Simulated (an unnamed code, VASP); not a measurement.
# Cross-check of BeInCl3 between VASP and the unnamed code, part 3 of 3

One calculation is typed for both programs; each brings its own data sets. How far apart do they land? The cell is generated by rule, not measured, and may not be a known phase. Of the first pair: The cell is taken from a series of runs on this material, whose earlier steps may have relaxed, scaled, displaced or heated it; both programs get it as it stands.

VASP 6.6.1 and the unnamed code.

So far: unnamed code: relaxation of cell and atoms, PBEsol, pair 1; VASP: relaxation of cell and atoms, PBEsol, pair 1; Comparison; the unnamed code: relaxation of cell and atoms, PBEsol, pair 2; VASP: relaxation of cell and atoms, PBEsol, pair 2; Side by side.

## (8) VASP: relaxation of cell and atoms, PBEsol, pair 3

Level of this step: PBEsol; plane waves and PAW (In_d, Be, Cl); invented cell (VASP).

The relaxed volume is the usual yardstick between codes: in a stiff, nearly cubic crystal its relative difference is about their pressure difference at one cell divided by the bulk modulus. Its start cell is another than that of the pair before, and may be another structure of the material.

The input, INCAR:

```
SYSTEM = BeInCl3
PREC = Accurate
ENCUT = 600
EDIFF = 1E-07
NELM = 120
ISMEAR = 0
SIGMA = 0.01
LREAL = .FALSE.
ALGO = Normal
GGA = PS
NBANDS = 24
LORBIT = 11
LWAVE = .FALSE.
LCHARG = .FALSE.
ISIF = 3
IBRION = 2
NSW = 80
EDIFFG = -0.005
LASPH = .TRUE.
GGA_COMPAT = .FALSE.
NELMIN = 4
EFERMI = MIDGAP
KPAR = 2
```

The input, POSCAR:

```
BeInCl3
1.0
    4.4302300045      0.0000000000      0.0000000000
    0.0000000000      5.4061484393      0.0000000000
    0.0000000000      0.0000000000      4.4302300045
In Be Cl
1 1 3
Direct
    0.0000000000      0.0611842328      0.0000000000
    0.5000000000      0.5837336976      0.5000000000
    0.5000000000      0.4721750170      0.0000000000
    0.5000000000      0.9458713966      0.5000000000
    0.0000000000      0.4721750170      0.5000000000
```

The input, KPOINTS:

```
Automatic mesh
0
Gamma
8 8 8
0 0 0
```

Potentials, in the order of the species: In_d, Be and Cl (PBE family, release 64).

Run with:

```bash
> mpirun -np 2 vasp_std
```

Numbers of over 12 decimals in the logs are rounded to 6 here.

Log:

```text
[... set-up lines as in an earlier step ...]
 entering main loop
       N       E                     dE             d eps       ncg     rms          rms(c)
DAV:   1     0.338904186319E+03    0.33890E+03   -0.16710E+04  3600   0.172E+03
DAV:   2     0.322172056215E+02   -0.30669E+03   -0.29308E+03  3832   0.399E+02
DAV:   3    -0.160918285357E+02   -0.48309E+02   -0.47096E+02  4768   0.147E+02
DAV:   4    -0.181153548536E+02   -0.20235E+01   -0.20173E+01  4416   0.330E+01
[...]
DAV:  12    -0.178390232169E+02    0.70382E-06   -0.13930E-05  4592   0.222E-02    0.183E-02
DAV:  13    -0.178390243957E+02   -0.11788E-05   -0.28895E-06  4264   0.122E-02    0.942E-03
DAV:  14    -0.178390243300E+02    0.65697E-07   -0.23067E-07  4272   0.321E-03
   1 F= -.17839024E+02 E0= -.17839024E+02  d E =-.178390E+02
[... from here on, the cycles between the ionic steps are left out ...]
   2 F= -.17839047E+02 E0= -.17839047E+02  d E =-.229579E-04
   3 F= -.17839048E+02 E0= -.17839048E+02  d E =-.239911E-04
   4 F= -.17839069E+02 E0= -.17839069E+02  d E =-.203667E-04
   5 F= -.17839104E+02 E0= -.17839104E+02  d E =-.560935E-04
   6 F= -.17839108E+02 E0= -.17839108E+02  d E =-.597389E-04
   7 F= -.17839128E+02 E0= -.17839128E+02  d E =-.197556E-04
   8 F= -.17839134E+02 E0= -.17839134E+02  d E =-.259283E-04
   9 F= -.17839145E+02 E0= -.17839145E+02  d E =-.108419E-04
  10 F= -.17839162E+02 E0= -.17839162E+02  d E =-.275146E-04
  11 F= -.17839162E+02 E0= -.17839162E+02  d E =-.279451E-04
  12 F= -.17839172E+02 E0= -.17839172E+02  d E =-.102866E-04
  13 F= -.17839177E+02 E0= -.17839177E+02  d E =-.148108E-04
[...]
reached required accuracy - stopping structural energy minimisation
```

Parts of OUTCAR (step 8):

```text
  Total       -0.0085857      0.0027225     -0.0085857     -0.0000000      0.0000000      0.0000000
  in kB       -0.1291472      0.0409523     -0.1291472     -0.0000000      0.0000000      0.0000000
  external PRESSURE =      -0.0724474 kB  Pullay stress =       0.0000000 kB

 POSITION                                       TOTAL-FORCE (eV/Angst)
 -----------------------------------------------------------------------------------
      4.42928      0.34362      0.00000         0.000000      0.001867     -0.000000
      2.21464      3.16869      2.21464         0.000000      0.003080      0.000000
      2.21464      2.56223      4.42928        -0.000000     -0.003411     -0.000000
      2.21464      5.12694      2.21464         0.000000      0.001875      0.000000
      0.00000      2.56223      2.21464        -0.000000     -0.003411      0.000000
 -----------------------------------------------------------------------------------
    total drift:                                0.000000     -0.000402      0.000001

  FREE ENERGIE OF THE ION-ELECTRON SYSTEM (eV)
  ---------------------------------------------------
  free  energy   TOTEN  =       -17.8391767442 eV

  energy  without entropy=      -17.8391767442  energy(sigma->0) =      -17.83917674

[... 1 part as in an earlier step ...]

[... 3 further parts left out ...]
[key lines of the parts left out:]
E-fermi :   4.4599
```

## (9) the unnamed code: relaxation of cell and atoms, PBEsol, pair 3

Its own start cell and the same functional and mesh now go to the unnamed code, which takes its cutoff from its data sets.

The two relaxations start from unlike cells of this crystal, so only their ends are compared.

The input, input.yaml:

```yaml
crystal:
  lattice:
    - [4.5855702569, 0.0, 0.0]
    - [0.0, 4.5855702569, 0.0]
    - [0.0, 0.0, 4.5855702569]
  atoms:
    - { symbol: In, position: [0.0, 0.0002862463, 0.0] }
    - { symbol: Be, position: [0.5, 0.5479765847, 0.5] }
    - { symbol: Cl, position: [0.5, 0.4976858868, 0.0] }
    - { symbol: Cl, position: [0.5, -0.00849561, 0.5] }
    - { symbol: Cl, position: [0.0, 0.4976858868, 0.5] }
kpoints:
  mp_grid: { grid: [8, 8, 8] }
hamiltonian:
  xc: pbesol
  pseudopotentials: { kind: paw, paw: { folder: soft_1 }, xc_functional: pbe }
scf:
  occupations: { method: fixed }
output:
  forces: true
  stress: true
  eigenvalues: true
relax:
  adjacent_minimum: "off"
  f_tol: 0.002
  max_steps: 120
  cell: { stress_tol: 0.03 }
```

Run with:

```bash
> dft run input.yaml --threads 8 --pin off --max-ram 16384MiB --backend cpu --events-out ev --progress --plain --runs-dir out
```

Log:

```text
[...]
Crystal: 5 atoms, lattice volume = 96.423 Å³
Basis set: ecut = 420 eV, 1863 PW (Γ), exchange–correlation on 64×64×64 points (8 copies of the dense FFT grid, shifted against one another)
Bands: 23, of which v1, the nominal top of the filled ones, is band 18 counted from 1 (17 counted from 0)
Symmetry: 8 space group operations
[...]
k-points: 75 of 512 (time reversal used)
[...]
--- Relaxed structure (13 steps of the walk, 12 accepted, 2 SCFs on fresh bases) ---
[...]
cell:  # Å, volume = 106.5107 Å³
    - [4.428033, 0, 0]
    - [0, 5.432148, 0.0]
    - [0, 0.0, 4.428033]
  atoms:
    - { symbol: In, position: [0, 0.064286, 0] }
    - { symbol: Be, position: [0.5, 0.583824, 0.5] }
    - { symbol: Cl, position: [0.5, 0.471572, 0] }
    - { symbol: Cl, position: [0.5, -0.056115, 0.5] }
    - { symbol: Cl, position: [0, 0.471572, 0.5] }
[key lines of the parts left out:]
SCF converged after 6 iterations
Free energy (F): -8803.113737 eV
Fermi energy:    5.199318 eV
P = ⅓ Tr σ = 0.0017 GPa (0.017 kbar)
```

It took 18 s on 8 threads of Intel Xeon Platinum 8581C at 2.30GHz (Emerald Rapids), shared host; peak memory 0.65 GiB.

## (10) Side by side

Compared:

```
                                         quantity  unnamed   VASP  difference
                                      volume (Å³)  106.51  106.51     +0.00 %
edge a after relaxation, in the typed setting (Å)   4.428   4.429     -0.03 %
edge b after relaxation, in the typed setting (Å)   5.432   5.429     +0.05 %
```

## (11) What came out

```
difference in volume (relaxation of cell and atoms, PBEsol, pair 1)                                        : -0.069 %
difference in volume (relaxation of cell and atoms, PBEsol, pair 2)                                        : -0.081 %
difference in edge b after relaxation, in the typed setting (relaxation of cell and atoms, PBEsol, pair 3) : 0.053 %
```

What this shows: The difference in volume is -0.081 % (relaxation of cell and atoms, PBEsol, pair 2), within the 1.2 % picked in this series as the mark of a large difference, as far as the stopping tolerances let one tell. 4 further pairs of this series are not shown here. Such differences can come from data sets, numerical settings and the points named under the comparisons, not from the functional's error against experiment.

[Lines on the potential files, build, host, timing and source positions are cut from VASP's logs without a mark.]

[Logs are printed without paths, hosts, clocks, repeated set-up lines and the standing remarks that a program may print on its own settings, such as how far it seeks lower states.]

[Hosts, paths, dates, database ids (printed as entryN), source tags and the programs' standing remarks are cut or masked in the printed files.]

[VASP runs that did not converge can be left out without a line of their own.]
